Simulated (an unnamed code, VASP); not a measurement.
# TaO2: VASP beside the unnamed code

One calculation is typed for both programs; each brings its own data sets. How far apart do they land? The cell is taken from a series of runs on this material, whose earlier steps may have relaxed, scaled, displaced or heated it; both programs get it as it stands.

Calculated with the unnamed code; plane waves, with VASP 6.6.1 beside it; PBE.

## Step 1: The starting structure

The cell holds 3 atoms: 1 Ta and 2 O. Its edges and angles: a = 2.976 Å, b = 2.976 Å, c = 28.700 Å, α = 90.0°, β = 90.0°, γ = 120.0°. Vacuum lies along c.

## Step 2: unnamed code: zone-centre phonons, PBE

The unnamed code runs on its default PAW (the set named soft_2) files.

Second derivatives magnify differences that forces hide, and they need a tight electronic threshold.

input.yaml

```yaml
crystal:
  lattice:
    - [2.9759263965, 0.0, 0.0]
    - [-1.4879631983, 2.5772278592, 0.0]
    - [0.0, 0.0, 28.7]
  atoms:
    - { symbol: Ta, position: [0.3333333333, 0.6666666667, 0.3484320557] }
    - { symbol: O, position: [0.6666666667, 0.3333333333, 0.3895865117] }
    - { symbol: O, position: [0.6666666667, 0.3333333333, 0.3072775997] }
  periodic: [true, true, false]
kpoints:
  mp_grid: { grid: [18, 18, 1] }
hamiltonian:
  xc: pbe
scf:
  occupations: { method: methfessel_paxton, width: 0.15 }
output:
  eigenvalues: true
phonons:
  method: dfpt
```

Command:

```
dft run input.yaml --threads 8 --pin off --max-ram 14336MiB --backend cpu --events-out ev --progress --plain --runs-dir out
```

Numbers of over 12 decimals in the logs are rounded to 6 here.

What it wrote:

```text
Warning: crystal.symmetry: narrowed to the stabiliser of the run's FFT grids — unitary ops 12 → 6. A phonons.method: dfpt run fills in the rows of the dynamical matrix that it does not solve by its symmetry operations, which is exact only for operations that map its FFT grids onto themselves: filled in by any other, the frequencies could depend on the order in which like atoms are typed, or, by more than the grids' own error, on where the crystal sits among the grids' points. Excluded: 6 operations. The run can therefore solve more perturbations, solve them on more k-points, or both, and cost more. [rest of the remark cut]
Engine: dft, aarch64-unknown-linux-gnu
Pseudopotentials: kind: paw
Pseudopotential: Ta, paw, valence charge 13, recommended cutoff 420 eV (normal), Ta.paw
Pseudopotential: O, paw, valence charge 6, recommended cutoff 420 eV (normal), O.paw
Functional definition: PBE
  parameter kappa = 0.804
  parameter beta = 0.066725
  exchange = pbe_x(kappa = kappa, mu = beta*pi^2/3)
  correlation = pbe_c(beta = beta)
Crystal: 3 atoms, lattice volume = 220.119 Å³
Basis set: ecut = 420 eV, 4187 PW (Γ), exchange–correlation on 40×40×384 points (8 copies of the dense FFT grid, shifted against one another)
Bands: 17, of which v1, the nominal top of the filled ones, is band 13 counted from 1 (12 counted from 0)
Symmetry: 12 space group operations
k-points: 91 of 324 (irreducible under 2 space group operations, time reversal used)
Non-local potential: Ta, projectors of the file, l = 0: 3, l = 1: 2, l = 2: 2, l = 3: 1
Non-local potential: O, projectors of the file, l = 0: 2, l = 1: 2, l = 2: 1
PAW form: soft (Blöchl's): semilocal exchange-correlation on the pseudo side does not see the compensation charge
PAW one-centre angular grid: Ta, 590 points (default); XC on 64 Gauss nodes
PAW one-centre angular grid: O, 110 points (default); XC on 64 Gauss nodes
Initial density: superposition of atomic densities (neutral atoms: chi_scale 0, normalization atom), corrected by the library's trained network
Initial wavefunctions: pseudopotential atomic-orbital guess
Functional: x = pbe(κ = 0.804, μ = 0.219515), c = pbe(β = 0.066725)
SCF iter   1: F=—  HF=-11069.071894 eV  |F-HF|=—  |Δ(HF+E_count)|=         —  Δρ=2.83e-3  dr2=1.05e-2  ethr=1.77e-3  ⟨swp⟩=11.6  Hψ=13279  notcnv=0
preconditioner: auto → LDOS  [metal: Δε(μ)=0.014 eV  Ē_g=11.997 eV  σ=0.150 eV  W_gap=0.08  n_scr=16 (ndim 8)  ℏωp=10.3 eV  f_vac=0.814  D(μ)=3.53/eV (n_scr^D=14)  β→1.0]
SCF iter   2: F=—  HF=-11069.073457 eV  |F-HF|=—  |Δ(HF+E_count)|=   1.56e-3  S|Δr|=    0.00e0  Δρ=8.65e-4  dr2=6.77e-4  ethr=4.20e-5  ⟨swp⟩=3.4  Hψ=4193  notcnv=0  defer=2
SCF iter   3: F=—  HF=-11069.073987 eV  |F-HF|=—  |Δ(HF+E_count)|=   5.30e-4  S|Δr|=    0.00e0  Δρ=3.78e-4  dr2=1.97e-4  ethr=2.71e-6  ⟨swp⟩=3.6  Hψ=3474  notcnv=0  defer=2
SCF iter   4: F=—  HF=-11069.074082 eV  |F-HF|=—  |Δ(HF+E_count)|=   9.53e-5  S|Δr|=    0.00e0  Δρ=1.45e-4  dr2=2.22e-5  ethr=7.89e-7  ⟨swp⟩=3.1  Hψ=2901  notcnv=0  defer=2
SCF iter   5: F=—  HF=-11069.074110 eV  |F-HF|=—  |Δ(HF+E_count)|=   2.78e-5  S|Δr|=    0.00e0  Δρ=4.84e-5  dr2=2.05e-6  ethr=8.88e-8  ⟨swp⟩=3.4  Hψ=3446  notcnv=0  defer=2
SCF iter   6: F=—  HF=-11069.074209 eV  |F-HF|=—  |Δ(HF+E_count)|=   9.85e-5  S|Δr|=    0.00e0  Δρ=1.97e-5  dr2=3.62e-7  ethr=8.20e-9  ⟨swp⟩=3.6  Hψ=3341  notcnv=0  defer=2
SCF iter   7: F=—  HF=-11069.074211 eV  |F-HF|=—  |Δ(HF+E_count)|=   1.90e-6  S|Δr|=    0.00e0  Δρ=8.78e-6  dr2=1.07e-7  ethr=1.45e-9  ⟨swp⟩=3.2  Hψ=3042  notcnv=0  defer=2
SCF iter   8: F=—  HF=-11069.074211 eV  |F-HF|=—  |Δ(HF+E_count)|=   6.12e-7  S|Δr|=    0.00e0  Δρ=2.28e-6  dr2=1.57e-8  ethr=4.27e-10  ⟨swp⟩=3.1  Hψ=2820  notcnv=0  defer=2
SCF iter   9: F=—  HF=-11069.074211 eV  |F-HF|=—  |Δ(HF+E_count)|=   7.79e-8  S|Δr|=    0.00e0  Δρ=8.62e-7  dr2=1.25e-9  ethr=6.27e-11  ⟨swp⟩=3.4  Hψ=3004  notcnv=0  defer=2
SCF iter  10: F=—  HF=-11069.074211 eV  |F-HF|=—  |Δ(HF+E_count)|=   2.29e-8  S|Δr|=    0.00e0  Δρ=2.67e-7  dr2=7.91e-11  ethr=4.98e-12  ⟨swp⟩=3.6  Hψ=3362  notcnv=0  defer=2
SCF iter  11: F=-11069.074211 eV  HF=-11069.074211 eV  |F-HF|=2.41e-9  |Δ(HF+E_count)|=   1.62e-8  S|Δr|=    0.00e0  Δρ=8.86e-8  dr2=5.19e-12  ethr=1.00e-12  ⟨swp⟩=16.9  Hψ=14441  notcnv=0
SCF 1 converged in 11 iterations: F = -11069.074211 eV  dr2 = 5.19e-12
  greatest PAW one-centre occupation: 0.999 electrons in one spin orbital (limit 2), on the Ta atom at site 0 (counted from 0), in its partial waves of l = 0
DFPT response loops at Γ: preconditioner auto → none (partly filled bands, converged f_vac=0.812); β = 0.50; Broyden in place of MSR1
SCF converged after 11 iterations
Stability not checked: this state was not tested for a lower state beside it, because cold or Methfessel-Paxton smearing, or corrected tetrahedra, fill the levels in a way that the test cannot read (fill_not_monotonic; see scf.lower_state_search)
Free energy (F): -11069.074211 eV
Harris-Foulkes:  -11069.074211 eV  (|F-HF|=2.41e-9)
Internal energy: -11069.068674 eV  (E = F + TS)
E sigma→0 (E₀):  -11069.072827 eV
Entropy (-TS):   -0.005538 eV (-1.846 meV/atom)
Fermi energy:    -6.784607 eV
Step filling:    the computed levels leave a gap of 0.0000 eV = 0.0 smearing widths at the electron count; against every level under it full and every level over it empty, smearing changes F+E_penalty+E_count by -2.669 meV and its σ→0 estimate by -1.285 meV
--- Per-component energies (eV) ---
  E_band       = -644.406680
  E_kinetic    = 715.111016
  E_local      = -46151.739113  (includes V_loc(G=0)·N_el)
  E_nonlocal   = 110.065186
  E_hartree    = 22628.998269
  E_xc         = -365.531162
  E_vxc        = -391.644134  (∫ρ·V_xc dr)
  E_paw        = -8712.521774  (= ΣΔE_a)
  E_vpaw       = -184.201336  (= ΣTr[D̂ρ^β])
  E_aug_tail   = 0.005159  (compensation charges beyond the density's cutoff)
  E_ewald      = 20706.543745
  E_smearing   = -0.005538  (= −TS)
  E_closure    = -0.000000  (closes the sum)
  Σ components = -11069.074211   (vs F -11069.074211, Δ=0.00e0)
--- Band table (eV; the first three rows and the last of 91) ---
  k-point 0: bands = [... 9 lower, -10.3978, -10.3978, -9.0314, -4.9517, -3.3717, -2.9501, -2.9501, -2.2426]
  k-point 1: bands = [... 9 lower, -10.4702, -10.4472, -8.9872, -5.0161, -3.3041, -2.9348, -2.8151, -2.3394]
  k-point 2: bands = [... 9 lower, -10.6509, -10.5849, -8.8970, -5.2948, -2.8847, -2.8806, -2.5787, -2.5245]
  k-point 90: bands = [... 9 lower, -10.6038, -10.5453, -8.9650, -7.0767, -3.1100, -1.6227, -0.9869, -0.0921]
--- Phonons (Γ-DFPT): 6 representative perturbations + reference, on 91 of 324 k-points (Σ response iterations 38) ---
  ASR residual: 6.700e-5 → 0.000e0 eV/Å²; symmetrization residual: 1.276e-5 eV/Å²
  The last average, over the group as it would stand without the narrowing to the FFT grids, took up to 9.828e-7 eV/Å² of the zone centre's force constants
  ASR residual per site (eV/Å²): 4.89e-5 6.70e-5 4.58e-5
  Γ frequencies (cm⁻¹): -385.13 -385.13 0.00 0.00 0.00 343.28 343.28 606.06 673.31
  non-analytic LO–TO correction: not included (Born effective charges unavailable; polar crystals: no LO–TO splitting at Γ)
```

Wall time 45 s (8 threads of Arm Neoverse V2, shared host); peak memory 1.3 GiB.

Reading the cycles: dr2 is the Hartree energy of the density residual (eV), the measure of convergence; HF is the Harris–Foulkes estimate of the energy, which meets the free energy F at convergence.

(Part 1 of 2 ends here.)

[Lines on the potential files, build, host, timing and source positions are cut from VASP's logs without a mark.]

[Logs are printed without paths, hosts, clocks, repeated set-up lines and the standing remarks that a program may print on its own settings, such as how far it seeks lower states.]

[Hosts, paths, dates, database ids (printed as entryN), source tags and the programs' standing remarks are cut or masked in the printed files.]

[VASP runs that did not converge can be left out without a line of their own.]
